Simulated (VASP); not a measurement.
A convergence study with VASP on GaN (zinc blende): a few settings are varied, all else stays as given below, so the limit is that of these other settings.

```yaml
crystal:
  lattice:
    - [0.00000, 2.26000, 2.26000]
    - [2.26000, 0.00000, 2.26000]
    - [2.26000, 2.26000, 0.00000]
  atoms:
    - { symbol: Ga, position: [0.00000, 0.00000, 0.00000] }
    - { symbol: N, position: [0.25000, 0.25000, 0.25000] }
```

Calculation: LDA (Ceperley-Alder, Perdew-Zunger), VASP's LDA PAW potentials (set 64) (plane waves; VASP). The last row used: 700 eV cut-off, 17×17×17 Γ-centred mesh, second-order Methfessel-Paxton smearing of 0.40 eV, potentials Ga_d N.

Gaps are read on the run's mesh, which can miss a band edge.

```
setting                                   E (eV/atom)  pressure (GPa)  gap on the mesh (eV)  irreducible k-points
----------------------------------------  -----------  --------------  --------------------  --------------------
ISMEAR = -1, SIGMA = 0.01, 5×5×5 mesh         -6.9555           -7.22                 1.684                    10
ISMEAR = -1, SIGMA = 0.1, 5×5×5 mesh          -6.9554           -7.22                 1.684                    10
ISMEAR = 0, SIGMA = 0.01, 5×5×5 mesh          -6.9555           -7.22                 1.684                    10
ISMEAR = 0, SIGMA = 0.2, 5×5×5 mesh           -6.9555           -7.22                 1.684                    10
ISMEAR = 1, SIGMA = 0.05, 5×5×5 mesh          -6.9554           -7.22                 1.684                    10
ISMEAR = 1, SIGMA = 0.2, 5×5×5 mesh           -6.9554           -7.22                 1.684                    10
ISMEAR = 2, SIGMA = 0.05, 5×5×5 mesh          -6.9554           -7.22                 1.684                    10
ISMEAR = 2, SIGMA = 0.2, 5×5×5 mesh           -6.9553           -7.22                 1.684                    10
ISMEAR = -1, SIGMA = 0.01, 11×11×11 mesh      -6.9637           -7.14                 1.692                    56
ISMEAR = -1, SIGMA = 0.2, 11×11×11 mesh       -6.9637           -7.14                 1.692                    56
ISMEAR = 0, SIGMA = 0.01, 11×11×11 mesh       -6.9637           -7.14                 1.692                    56
ISMEAR = 0, SIGMA = 0.4, 11×11×11 mesh        -6.9637           -7.14                 1.692                    56
ISMEAR = 1, SIGMA = 0.05, 11×11×11 mesh       -6.9637           -7.14                 1.692                    56
ISMEAR = 1, SIGMA = 0.4, 11×11×11 mesh        -6.9637           -7.17                 1.693                    56
ISMEAR = 2, SIGMA = 0.05, 11×11×11 mesh       -6.9637           -7.14                 1.692                    56
ISMEAR = 2, SIGMA = 0.4, 11×11×11 mesh        -6.9636           -7.15                 1.692                    56
ISMEAR = -1, SIGMA = 0.05, 17×17×17 mesh      -6.9637           -7.14                 1.692                   165
ISMEAR = -1, SIGMA = 0.2, 17×17×17 mesh       -6.9637           -7.14                 1.692                   165
ISMEAR = 0, SIGMA = 0.1, 17×17×17 mesh        -6.9637           -7.14                 1.692                   165
ISMEAR = 0, SIGMA = 0.4, 17×17×17 mesh        -6.9637           -7.14                 1.692                   165
ISMEAR = 1, SIGMA = 0.1, 17×17×17 mesh        -6.9637           -7.14                 1.692                   165
ISMEAR = 1, SIGMA = 0.4, 17×17×17 mesh        -6.9636           -7.17                 1.693                   165
ISMEAR = 2, SIGMA = 0.1, 17×17×17 mesh        -6.9637           -7.14                 1.692                   165
ISMEAR = 2, SIGMA = 0.4, 17×17×17 mesh        -6.9636           -7.15                 1.692                   165
```

Left out are rungs that failed or repeat a setting and relaxations that didn't move; long series are thinned to 24 rows.

The compound is GaN in the zinc blende structure, a metastable form; wurtzite is the usual one. The cell was not relaxed at this level.
